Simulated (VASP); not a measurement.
Method: revPBE GGA, VASP's PBE PAW potentials (set 64) (plane waves; VASP).

Input for VASP

### POSCAR
```
MgSe
1
    0.0000000000     2.7726102572     2.7726102572
    2.7726102572     0.0000000000     2.7726102572
    2.7726102572     2.7726102572     0.0000000000
Mg Se
1 1
Direct
  0.0000000000   0.0000000000   0.0000000000
  0.5000000000   0.5000000000   0.5000000000
```

File KPOINTS:
```
kpoints
0
gamma
  9 9 9
```

INCAR:
```
! general
SYSTEM  = MgSe
PREC    = Accurate
ENCUT   = 520
LREAL   = F
LASPH   = T   ! aspherical one-centre terms

! electronic loop
EDIFF   = 1E-7
NELM    = 100   ! most electronic steps
ALGO    = Normal   ! blocked Davidson
LMAXMIX = 4   ! l cut-off of mixed one-centre charges

! smearing
ISMEAR  = -5

! functional
GGA     = RE   ! revPBE

! ions
ISIF    = 2

! output
LWAVE   = F
LCHARG  = T
LORBIT  = 11   ! lm-projected
NEDOS   = 601
```

POTCAR, in this order: Mg Se (PBE.64 set). Program: vasp_std.

The resulting files:

### OSZICAR
```
       N       E                     dE             d eps       ncg     rms          rms(c)
DAV:   1     0.240729249338E+02    0.24073E+02   -0.36566E+03   568   0.810E+02
DAV:   2    -0.634656050733E+01   -0.30419E+02   -0.29795E+02   704   0.100E+02
DAV:   3    -0.732334147793E+01   -0.97678E+00   -0.97678E+00   688   0.248E+01
DAV:   4    -0.732665119739E+01   -0.33097E-02   -0.33097E-02   856   0.168E+00
DAV:   5    -0.732665566143E+01   -0.44640E-05   -0.44640E-05   712   0.465E-02    0.302E+00
DAV:   6    -0.706331010748E+01    0.26335E+00   -0.56126E-01   600   0.351E+00    0.194E+00
DAV:   7    -0.702186862164E+01    0.41441E-01   -0.24341E-01   720   0.251E+00    0.966E-01
DAV:   8    -0.702250780527E+01   -0.63918E-03   -0.11443E-02   624   0.820E-01    0.220E-01
DAV:   9    -0.702248753145E+01    0.20274E-04   -0.12897E-04   800   0.897E-02    0.140E-01
DAV:  10    -0.702253121070E+01   -0.43679E-04   -0.23944E-04   720   0.923E-02    0.339E-02
DAV:  11    -0.702252295229E+01    0.82584E-05   -0.36465E-05   640   0.298E-02    0.156E-02
DAV:  12    -0.702252302861E+01   -0.76321E-07   -0.61973E-06   728   0.137E-02    0.274E-03
DAV:  13    -0.702252296238E+01    0.66233E-07   -0.70404E-08   632   0.222E-03
   1 F= -.70225230E+01 E0= -.70225230E+01  d E =0.000000E+00
```

### OUTCAR
```
------------------------ aborting loop because EDIFF is reached ----------------------------------------
  FORCE on cell =-STRESS in cart. coord.  units (eV):
  Direction    XX          YY          ZZ          XY          YZ          ZX
  --------------------------------------------------------------------------------------
  Total        0.0060943      0.0060943      0.0060943      0.0000000      0.0000000     -0.0000000
  in kB        0.2290525      0.2290525      0.2290525      0.0000000      0.0000000     -0.0000000
  external PRESSURE =       0.2290525 kB  Pullay stress =       0.0000000 kB
  volume of cell :       42.63
      direct lattice vectors                 reciprocal lattice vectors
     0.000000000  2.772610257  2.772610257    -0.180335479  0.180335479  0.180335479
     2.772610257  0.000000000  2.772610257     0.180335479 -0.180335479  0.180335479
     2.772610257  2.772610257  0.000000000     0.180335479  0.180335479 -0.180335479
 POSITION                                       TOTAL-FORCE (eV/Angst)
 -----------------------------------------------------------------------------------
      0.00000      0.00000      0.00000        -0.000000     -0.000000      0.000000
      2.77261      2.77261      2.77261         0.000000      0.000000     -0.000000
 -----------------------------------------------------------------------------------
    total drift:                               -0.000000     -0.000000      0.000000
  FREE ENERGIE OF THE ION-ELECTRON SYSTEM (eV)
  ---------------------------------------------------
  free  energy   TOTEN  =        -7.0225229624 eV

  energy  without entropy=       -7.0225229624  energy(sigma->0) =       -7.02252296

 total charge

# of ion       s       p       d       tot
------------------------------------------
    1        0.134   0.110   0.029   0.273
    2        1.433   2.488   0.010   3.931
--------------------------------------------------
tot          1.567   2.597   0.040   4.204
```
(Selected blocks of OUTCAR.)

The compound is MgSe in the rock salt structure. It was relaxed first.
